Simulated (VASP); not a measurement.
These are r2SCAN+rVV10, VASP's PBE PAW potentials (set 64) (plane waves; VASP) values and carry that method's errors.

Input for VASP

INCAR:
```
# general
SYSTEM   = K
PREC     = Accurate
ENCUT    = 520
LREAL    = .FALSE.
LASPH    = .TRUE.

# electronic loop
EDIFF    = 1E-6
NELM     = 100
ALGO     = Normal
LMIXTAU  = .TRUE.

# smearing
ISMEAR   = 1
SIGMA    = 0.1

# functional
METAGGA  = R2SCAN
LUSE_VDW = .TRUE.
BPARAM   = 11.95
CPARAM   = 0.0093

# ions
IBRION   = 2
NSW      = 60
ISIF     = 3
EDIFFG   = -0.01

# output
LWAVE    = .FALSE.
LCHARG   = .FALSE.
```

**KPOINTS**
```
Automatic mesh
0
Gamma
9 9 9
0 0 0
```

### POSCAR
```
K
1.0
 -2.6400000000   2.6400000000   2.6400000000
  2.6400000000  -2.6400000000   2.6400000000
  2.6400000000   2.6400000000  -2.6400000000
K
1
Cart
  0.0000000000   0.0000000000   0.0000000000
```

POTCAR, in this order: K_sv (PBE.64 set). Program: vasp_std.

The run wrote:

### OUTCAR
```
 ion  position               nearest neighbor table
   1  0.000  0.000  0.000-
  LATTYP: Found a body centered cubic cell.
 ALAT       =     5.2800000000
 Subroutine PRICEL returns:
 Original cell was already a primitive cell.
 Subroutine GETGRP returns: Found 48 space group operations
The static configuration has the point symmetry O_h .
The dynamic configuration has the point symmetry O_h .
 Subroutine INISYM returns: Found 48 space group operations
 Subroutine IBZKPT returns following result:
 Found     35 irreducible k-points:

 Following reciprocal coordinates:
            Coordinates               Weight
  0.000000  0.000000  0.000000      1.000000
  0.111111  0.000000  0.000000     12.000000
  0.222222  0.000000  0.000000     12.000000
  0.333333  0.000000  0.000000     12.000000
  0.444444  0.000000  0.000000     12.000000
  0.111111  0.111111  0.000000     24.000000
  0.222222  0.111111  0.000000     48.000000
  0.333333  0.111111  0.000000     48.000000
  0.444444  0.111111  0.000000     24.000000
  0.222222  0.222222  0.000000     24.000000
  0.333333  0.222222  0.000000     48.000000
  0.333333  0.333333  0.000000      8.000000
  0.111111  0.111111  0.111111      8.000000
  0.222222  0.111111  0.111111     24.000000
  0.333333  0.111111  0.111111     24.000000
 -0.111111  0.111111  0.111111      6.000000
  0.222222  0.222222  0.111111     24.000000
  0.333333  0.222222  0.111111     24.000000
 -0.222222  0.222222  0.111111     24.000000
 -0.333333  0.333333  0.111111     24.000000
 -0.222222  0.333333  0.111111     24.000000
 -0.444444  0.444444  0.111111     24.000000
 -0.333333  0.444444  0.111111     48.000000
 -0.444444 -0.444444  0.111111     24.000000
 -0.333333 -0.444444  0.111111     24.000000
  0.222222  0.222222  0.222222      8.000000
 -0.222222  0.222222  0.222222      6.000000
 -0.333333  0.333333  0.222222     24.000000
 -0.444444  0.444444  0.222222     24.000000
 -0.333333  0.444444  0.222222     24.000000
 -0.444444 -0.444444  0.222222     24.000000
 -0.333333  0.333333  0.333333      6.000000
 -0.444444  0.444444  0.333333     24.000000
 -0.444444 -0.444444  0.333333      8.000000
 -0.444444  0.444444  0.444444      6.000000
   k-points           NKPTS =     35   k-points in BZ     NKDIM =     35   number of bands    NBANDS=      8
   number of dos      NEDOS =    301   number of ions     NIONS =      1
   total plane-waves  NPLWV =  46656
   dimension x,y,z NGX =    36 NGY =   36 NGZ =   36
   dimension x,y,z NGXF=    72 NGYF=   72 NGZF=   72
   ions per type =               1
   PREC   = accura    normal or accurate (medium, high low for compatibility)
   ISTART =      0    job   : 0-new  1-cont  2-samecut
   ICHARG =      2    charge: 1-file 2-atom 10-const
   ISPIN  =      1    spin polarized calculation?
   LNONCOLLINEAR =      F non collinear calculations
   LSORBIT =      F    spin-orbit coupling
   INIWAV =      1    electr: 0-lowe 1-rand  2-diag
   ENCUT  =  520.0 eV  38.22 Ry    6.18 a.u.   8.50  8.50  8.50*2*pi/ulx,y,z
   NELM   =    100;   NELMIN=  2; NELMDL= -5     # of ELM steps
   EDIFF  = 0.1E-05   stopping-criterion for ELM
   LREAL  =      F    real-space projection
   NLSPLINE    = F    spline interpolate recip. space projectors
   LMAXMIX     =    2 max onsite mixed and CHGCAR
   VOSKOWN=      0    Vosko Wilk Nusair interpolation
   EDIFFG = -.1E-01   stopping-criterion for IOM
   NSW    =     60    number of steps for IOM
   NBLOCK =      1;   KBLOCK =     60    inner block; outer block
   IBRION =      2    ionic relax: 0-MD 1-quasi-New 2-CG
   NFREE  =      1    steps in history (QN), initial steepest desc. (CG)
...
```

**OSZICAR**
```
       N       E                     dE             d eps       ncg     rms          rms(c)
DAV:   1     0.395261359132E+02    0.39526E+02   -0.37671E+03   560   0.894E+02
DAV:   2    -0.627952009249E+01   -0.45806E+02   -0.45520E+02   568   0.223E+02
DAV:   3    -0.804751148739E+01   -0.17680E+01   -0.17552E+01   976   0.370E+01
DAV:   4    -0.807017083194E+01   -0.22659E-01   -0.22660E-01   928   0.366E+00
DAV:   5    -0.807040591624E+01   -0.23508E-03   -0.23508E-03   968   0.227E-01    0.209E+00
DAV:   6    -0.623561474035E+01    0.18348E+01   -0.15146E+00   568   0.120E+01    0.998E-01
DAV:   7    -0.569443035178E+01    0.54118E+00   -0.27985E-01   720   0.499E+00    0.610E-01
DAV:   8    -0.602286285023E+01   -0.32843E+00   -0.22084E-01   592   0.433E+00    0.350E-01
DAV:   9    -0.560567277062E+01    0.41719E+00   -0.17968E-01   560   0.375E+00    0.534E-02
DAV:  10    -0.572126200257E+01   -0.11559E+00   -0.48434E-02   664   0.264E+00    0.719E-02
DAV:  11    -0.572159292592E+01   -0.33092E-03   -0.15807E-03  1040   0.267E-01    0.856E-02
DAV:  12    -0.571976475485E+01    0.18282E-02   -0.15120E-03   624   0.664E-01    0.108E-01
DAV:  13    -0.571551230061E+01    0.42525E-02   -0.60044E-03   584   0.117E+00    0.146E-01
DAV:  14    -0.571232993023E+01    0.31824E-02   -0.68409E-03   584   0.124E+00    0.241E-01
DAV:  15    -0.571071899749E+01    0.16109E-02   -0.19386E-03   720   0.670E-01    0.237E-01
DAV:  16    -0.571055554927E+01    0.16345E-03   -0.41194E-04   736   0.285E-01    0.187E-01
DAV:  17    -0.570797156533E+01    0.25840E-02   -0.47328E-03   568   0.691E-01    0.132E-01
DAV:  18    -0.570883598988E+01   -0.86442E-03   -0.24706E-04   824   0.167E-01    0.144E-01
DAV:  19    -0.570917532167E+01   -0.33933E-03   -0.91348E-04   600   0.362E-01    0.967E-02
DAV:  20    -0.570937423887E+01   -0.19892E-03   -0.92960E-04   576   0.461E-01    0.348E-02
DAV:  21    -0.570925265708E+01    0.12158E-03   -0.57790E-05   640   0.802E-02    0.202E-02
DAV:  22    -0.570952865254E+01   -0.27600E-03   -0.24903E-04   608   0.167E-01    0.115E-02
DAV:  23    -0.570934444074E+01    0.18421E-03   -0.11096E-04   608   0.127E-01    0.947E-03
DAV:  24    -0.570926215505E+01    0.82286E-04   -0.69999E-05   624   0.866E-02    0.614E-03
DAV:  25    -0.570926851497E+01   -0.63599E-05   -0.23903E-06   672   0.148E-02    0.379E-03
DAV:  26    -0.570926379455E+01    0.47204E-05   -0.26533E-06   728   0.159E-02    0.189E-03
DAV:  27    -0.570926386454E+01   -0.69994E-07   -0.42188E-07   704   0.102E-02
   1 F= -.57092639E+01 E0= -.57091813E+01  d E =-.570926E+01
       N       E                     dE             d eps       ncg     rms          rms(c)
DAV:   1    -0.570943947010E+01   -0.17568E-03   -0.51567E-03   584   0.933E-01    0.783E-02
DAV:   2    -0.570931624075E+01    0.12323E-03   -0.41757E-04   696   0.240E-01    0.367E-02
DAV:   3    -0.570929366335E+01    0.22577E-04   -0.16952E-04   576   0.158E-01    0.158E-02
DAV:   4    -0.570933605201E+01   -0.42389E-04   -0.12828E-04   568   0.121E-01    0.116E-02
DAV:   5    -0.570942564356E+01   -0.89592E-04   -0.31850E-04   576   0.135E-01    0.491E-03
DAV:   6    -0.570929681207E+01    0.12883E-03   -0.62011E-05   576   0.618E-02    0.292E-03
DAV:   7    -0.570928090348E+01    0.15909E-04   -0.88090E-06   696   0.242E-02    0.141E-03
DAV:   8    -0.570928005441E+01    0.84907E-06   -0.90916E-07   752   0.109E-02
   2 F= -.57092801E+01 E0= -.57091979E+01  d E =-.161899E-04
```

OUTCAR:
```
------------------------ aborting loop because EDIFF is reached ----------------------------------------
  FORCE on cell =-STRESS in cart. coord.  units (eV):
  Direction    XX          YY          ZZ          XY          YZ          ZX
  --------------------------------------------------------------------------------------
  Total        0.0096042      0.0096042      0.0096042      0.0000000      0.0000000     -0.0000000
  in kB        0.2087203      0.2087203      0.2087203      0.0000000      0.0000000     -0.0000000
  external PRESSURE =       0.2087203 kB  Pullay stress =       0.0000000 kB
  volume of cell :       73.72
      direct lattice vectors                 reciprocal lattice vectors
    -2.641490179  2.641490179  2.641490179     0.000000000  0.189287094  0.189287094
     2.641490179 -2.641490179  2.641490179     0.189287094  0.000000000  0.189287094
     2.641490179  2.641490179 -2.641490179     0.189287094  0.189287094  0.000000000
 POSITION                                       TOTAL-FORCE (eV/Angst)
 -----------------------------------------------------------------------------------
      0.00000      0.00000      0.00000        -0.000000      0.000000      0.000000
 -----------------------------------------------------------------------------------
    total drift:                               -0.000000     -0.000000      0.000000
  FREE ENERGIE OF THE ION-ELECTRON SYSTEM (eV)
  ---------------------------------------------------
  free  energy   TOTEN  =        -5.7092800544 eV

  energy  without entropy=       -5.7090336763  energy(sigma->0) =       -5.70919793

 reached required accuracy - stopping structural energy minimisation
```
(Selected blocks of OUTCAR.)

**CONTCAR**
```
K
   1.00000000000000
    -2.6414901790946606    2.6414901790946606    2.6414901790946606
     2.6414901790946606   -2.6414901790946606    2.6414901790946606
     2.6414901790946606    2.6414901790946606   -2.6414901790946606
  K
     1
Direct
     0.0000000000000000    0.0000000000000000    0.0000000000000000
```

The crystal is elemental K in the bcc structure. This run starts to relax it, but stops after two steps, as the stress already meets the loose EDIFFG. The pressure only fell from 0.0255 to 0.0209 GPa, and K is soft, so the final cell is still too small and isn't the equilibrium one of this level. A tighter EDIFFG is needed for the lattice constant. Symmetry was kept, so distortions that lower it aren't found.
